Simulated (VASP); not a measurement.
Input:

```
NiO
1.0
    0.00000     2.05200     2.05200
    2.05200     0.00000     2.05200
    2.05200     2.05200     0.00000
Ni O
1 1
Direct
  0.00000   0.00000   0.00000
  0.50000   0.50000   0.50000
```
Starting moments (μB, in the order of the record's atoms Ni O): 0.8 0.1.

Computed with PBEsol GGA, VASP's PBE PAW potentials (set 64) (plane waves; VASP). Settings: 520 eV cut-off, 17×17×17 Γ-centred mesh, tetrahedra with Blöchl corrections, potentials Ni O.

The moments were started parallel, and other spin orders were not tried in this run.

### Question
Tabulate the total density of states (states/eV per cell) against energy (eV; zero at the valence-band maximum or, without a gap, the Fermi level).

### Answer

| E (eV) | DOS (states/eV) |
|---|---|
| -9.98 | 0.00 |
| -9.86 | 0.00 |
| -9.62 | 0.00 |
| -9.50 | 0.00 |
| -9.26 | 0.00 |
| -9.14 | 0.00 |
| -8.90 | 0.00 |
| -8.78 | 0.05 |
| -8.66 | 0.11 |
| -8.42 | 0.30 |
| -8.30 | 0.38 |
| -8.06 | 0.59 |
| -7.94 | 0.74 |
| -7.82 | 1.01 |
| -7.58 | 1.77 |
| -7.46 | 1.68 |
| -7.22 | 1.87 |
| -7.10 | 1.10 |
| -6.86 | 0.55 |
| -6.74 | 0.55 |
| -6.62 | 0.73 |
| -6.38 | 1.20 |
| -6.26 | 1.56 |
| -6.02 | 3.03 |
| -5.90 | 2.28 |
| -5.78 | 1.99 |
| -5.54 | 1.96 |
| -5.42 | 3.00 |
| -5.18 | 2.09 |
| -5.06 | 1.77 |
| -4.82 | 1.32 |
| -4.70 | 1.09 |
| -4.58 | 0.92 |
| -4.34 | 0.50 |
| -4.22 | 0.39 |
| -3.98 | 0.24 |
| -3.86 | 0.19 |
| -3.74 | 0.14 |
| -3.50 | 0.08 |
| -3.38 | 0.10 |
| -3.14 | 0.15 |
| -3.02 | 0.19 |
| -2.78 | 0.41 |
| -2.66 | 0.59 |
| -2.54 | 0.95 |
| -2.30 | 1.58 |
| -2.18 | 1.95 |
| -1.94 | 3.15 |
| -1.82 | 3.11 |
| -1.70 | 3.76 |
| -1.46 | 2.73 |
| -1.34 | 7.24 |
| -1.10 | 3.05 |
| -0.98 | 3.90 |
| -0.74 | 3.77 |
| -0.62 | 6.82 |
| -0.50 | 1.48 |
| -0.26 | 1.31 |
| -0.14 | 1.50 |
| 0.10 | 1.92 |
| 0.22 | 1.79 |
| 0.34 | 1.63 |
| 0.58 | 1.24 |
| 0.70 | 0.94 |
| 0.94 | 0.81 |
| 1.06 | 0.77 |
| 1.30 | 0.71 |
| 1.42 | 0.70 |
| 1.54 | 0.70 |
| 1.78 | 0.67 |
| 1.90 | 0.39 |
| 2.14 | 0.01 |
| 2.26 | 0.01 |
| 2.38 | 0.02 |
| 2.62 | 0.03 |
| 2.74 | 0.03 |
| 2.98 | 0.04 |
| 3.10 | 0.04 |
| 3.34 | 0.05 |
| 3.46 | 0.05 |
Within 2 eV below the Fermi level the largest weight inside VASP's projection spheres is Ni d.

The structure was generated in the rock salt type (Fm-3m), which is NiO's known structure type. The metallic density of states belongs to the ferromagnetic order run here with PBEsol and no Hubbard U; real NiO is an antiferromagnetic insulator. The cell was not relaxed at this level.
